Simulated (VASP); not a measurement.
Output of a VASP run:

File OUTCAR:
```
 ion  position               nearest neighbor table
   1  0.000  0.000  0.000-   2 2.42   2 2.42   2 2.42   2 2.42   2 2.42   2 2.42   2 2.42   2 2.42
  LATTYP: Found a simple cubic cell.
 ALAT       =     2.7965280000
 Subroutine PRICEL returns:
 Original cell was already a primitive cell.
 Subroutine GETGRP returns: Found 48 space group operations
The static configuration has the point symmetry O_h .
The dynamic configuration has the point symmetry O_h .
The overall configuration has the point symmetry O_h .
 Subroutine INISYM returns: Found 48 space group operations
 Subroutine IBZKPT returns following result:
 Found     84 irreducible k-points:

 Following reciprocal coordinates:
            Coordinates               Weight
  0.000000  0.000000  0.000000      1.000000
  0.083333  0.000000  0.000000      6.000000
  0.166667  0.000000  0.000000      6.000000
  0.250000  0.000000  0.000000      6.000000
  0.333333  0.000000  0.000000      6.000000
  0.416667  0.000000  0.000000      6.000000
  0.500000  0.000000  0.000000      3.000000
  0.083333  0.083333  0.000000     12.000000
  0.166667  0.083333  0.000000     24.000000
  0.250000  0.083333  0.000000     24.000000
  0.333333  0.083333  0.000000     24.000000
  0.416667  0.083333  0.000000     24.000000
  0.500000  0.083333  0.000000     12.000000
  0.166667  0.166667  0.000000     12.000000
  0.250000  0.166667  0.000000     24.000000
  0.333333  0.166667  0.000000     24.000000
  0.416667  0.166667  0.000000     24.000000
  0.500000  0.166667  0.000000     12.000000
  0.250000  0.250000  0.000000     12.000000
  0.333333  0.250000  0.000000     24.000000
  0.416667  0.250000  0.000000     24.000000
  0.500000  0.250000  0.000000     12.000000
  0.333333  0.333333  0.000000     12.000000
  0.416667  0.333333  0.000000     24.000000
  0.500000  0.333333  0.000000     12.000000
  0.416667  0.416667  0.000000     12.000000
  0.500000  0.416667  0.000000     12.000000
  0.500000  0.500000  0.000000      3.000000
  0.083333  0.083333  0.083333      8.000000
  0.166667  0.083333  0.083333     24.000000
  0.250000  0.083333  0.083333     24.000000
  0.333333  0.083333  0.083333     24.000000
  0.416667  0.083333  0.083333     24.000000
  0.500000  0.083333  0.083333     12.000000
  0.166667  0.166667  0.083333     24.000000
  0.250000  0.166667  0.083333     48.000000
  0.333333  0.166667  0.083333     48.000000
  0.416667  0.166667  0.083333     48.000000
  0.500000  0.166667  0.083333     24.000000
  0.250000  0.250000  0.083333     24.000000
   k-points           NKPTS =     84   k-points in BZ     NKDIM =     84   number of bands    NBANDS=     19
   number of dos      NEDOS =    301   number of ions     NIONS =      2
   total plane-waves  NPLWV =   4096
   dimension x,y,z NGX =    16 NGY =   16 NGZ =   16
   dimension x,y,z NGXF=    32 NGYF=   32 NGZF=   32
   ions per type =               1   1
   PREC   = accura    normal or accurate (medium, high low for compatibility)
   ISTART =      0    job   : 0-new  1-cont  2-samecut
   ICHARG =      2    charge: 1-file 2-atom 10-const
   ISPIN  =      2    spin polarized calculation?
   LNONCOLLINEAR =      F non collinear calculations
   LSORBIT =      F    spin-orbit coupling
   INIWAV =      1    electr: 0-lowe 1-rand  2-diag
   ENCUT  =  300.0 eV  22.05 Ry    4.70 a.u.   3.95  3.95  3.95*2*pi/ulx,y,z
   NELM   =    100;   NELMIN=  2; NELMDL= -5     # of ELM steps
   EDIFF  = 0.1E-05   stopping-criterion for ELM
   LREAL  =      F    real-space projection
   NLSPLINE    = F    spline interpolate recip. space projectors
   LMAXMIX     =    4 max onsite mixed and CHGCAR
   VOSKOWN=      0    Vosko Wilk Nusair interpolation
   EDIFFG = 0.1E-04   stopping-criterion for IOM
   NSW    =      0    number of steps for IOM
   NBLOCK =      1;   KBLOCK =      1    inner block; outer block
   IBRION =     -1    ionic relax: 0-MD 1-quasi-New 2-CG
...
```

### OSZICAR
```
       N       E                     dE             d eps       ncg     rms          rms(c)
DAV:   1     0.109509038854E+03    0.10951E+03   -0.86200E+03  7104   0.105E+03
DAV:   2    -0.155081154027E+02   -0.12502E+03   -0.11965E+03  6447   0.276E+02
DAV:   3    -0.189800383467E+02   -0.34719E+01   -0.34463E+01  6949   0.551E+01
DAV:   4    -0.190228305029E+02   -0.42792E-01   -0.42784E-01  7112   0.569E+00
DAV:   5    -0.190241111462E+02   -0.12806E-02   -0.12806E-02  7087   0.103E+00    0.206E+01
DAV:   6    -0.176670825091E+02    0.13570E+01   -0.10955E+01  6918   0.559E+01    0.961E+00
DAV:   7    -0.210419234642E+02   -0.33748E+01   -0.20221E+01  7203   0.600E+01    0.275E+01
DAV:   8    -0.173845501287E+02    0.36574E+01   -0.12959E+01  8210   0.410E+01    0.350E+00
DAV:   9    -0.174396864914E+02   -0.55136E-01   -0.12089E-01  6888   0.313E+00    0.177E+00
DAV:  10    -0.174294512970E+02    0.10235E-01   -0.23356E-02  8286   0.153E+00    0.925E-01
DAV:  11    -0.174323141880E+02   -0.28629E-02   -0.45847E-03  6750   0.799E-01    0.436E-01
DAV:  12    -0.174322450827E+02    0.69105E-04   -0.73229E-04  7663   0.347E-01    0.106E-01
DAV:  13    -0.174322780025E+02   -0.32920E-04   -0.88985E-05  8095   0.130E-01    0.433E-02
DAV:  14    -0.174322892953E+02   -0.11293E-04   -0.16498E-05  8359   0.619E-02    0.108E-02
DAV:  15    -0.174322884749E+02    0.82044E-06   -0.18553E-06  4039   0.165E-02
   1 F= -.17432288E+02 E0= -.17399792E+02  d E =-.649930E-01  mag=     3.9682
```

**OUTCAR**
```
------------------------ aborting loop because EDIFF is reached ----------------------------------------
  FORCE on cell =-STRESS in cart. coord.  units (eV):
  Direction    XX          YY          ZZ          XY          YZ          ZX
  --------------------------------------------------------------------------------------
  Total        0.2964314      0.2964314      0.2964314     -0.0000000     -0.0000000      0.0000000
  in kB       21.7158686     21.7158686     21.7158686     -0.0000000     -0.0000000      0.0000000
  external PRESSURE =      21.7158686 kB  Pullay stress =       0.0000000 kB
  volume of cell :       21.87
      direct lattice vectors                 reciprocal lattice vectors
     2.796528000  0.000000000  0.000000000     0.357586264  0.000000000  0.000000000
     0.000000000  2.796528000  0.000000000     0.000000000  0.357586264  0.000000000
     0.000000000  0.000000000  2.796528000     0.000000000  0.000000000  0.357586264
 POSITION                                       TOTAL-FORCE (eV/Angst)
 -----------------------------------------------------------------------------------
      0.00000      0.00000      0.00000         0.000000      0.000000      0.000000
      1.39826      1.39826      1.39826         0.000000      0.000000      0.000000
 -----------------------------------------------------------------------------------
    total drift:                                0.000000      0.000000      0.000000
  FREE ENERGIE OF THE ION-ELECTRON SYSTEM (eV)
  ---------------------------------------------------
  free  energy   TOTEN  =       -17.4322884749 eV

  energy  without entropy=      -17.3672954650  energy(sigma->0) =      -17.39979197

 total charge

# of ion       s       p       d       tot
------------------------------------------
    1        0.389   6.370   5.067  11.826
    2        0.524   0.567   7.305   8.396
--------------------------------------------------
tot          0.913   6.938  12.372  20.222

 magnetization (x)

# of ion       s       p       d       tot
------------------------------------------
    1       -0.001  -0.008   2.691   2.682
    2       -0.009  -0.027   1.284   1.248
--------------------------------------------------
tot         -0.009  -0.035   3.975   3.931
```
(Selected blocks of OUTCAR.)

**POSCAR**
```
MnCo
1
    2.7965280000     0.0000000000     0.0000000000
    0.0000000000     2.7965280000     0.0000000000
    0.0000000000     0.0000000000     2.7965280000
Mn Co
1 1
Direct
  0.0000000000   0.0000000000   0.0000000000
  0.5000000000   0.5000000000   0.5000000000
```

### Question
Write an INCAR and KPOINTS that could have produced this output.

### Answer
One answer among several that fit: the input of the run itself, PBEsol GGA, plane waves, VASP's PBE PAW potentials (set 64).

KPOINTS:
```
Automatic mesh
0
Gamma
 12 12 12
```

**INCAR**
```
! general
SYSTEM =MnCo
PREC   =Accurate
ENCUT  =300
LREAL  =F
LASPH  =T

! electronic loop
EDIFF  =1E-6
NELM   =100
ALGO   =Normal
LMAXMIX=4

! smearing
ISMEAR =0
SIGMA  =0.272

! functional
GGA    =PS

! spin
ISPIN  =2

! ions
ISIF   =2

! output
LWAVE  =F
LCHARG =F
LORBIT =11
```

POTCAR, in this order: Mn_pv Co (PBE.64 set). Program: vasp_std. The INCAR's line for the spin-polarised start is left out here.

At this cut-off the stress carries a Pulay error, which pulls relaxed volumes low. The run has a spin-polarised start. Other spin orders were not tried in this run.

The structure comes from a computed database's MnCo entry (Pm-3m); how it stands against other phases isn't given here. The cell was not relaxed at this level, and its volume differs by -5.9 % from the start's.
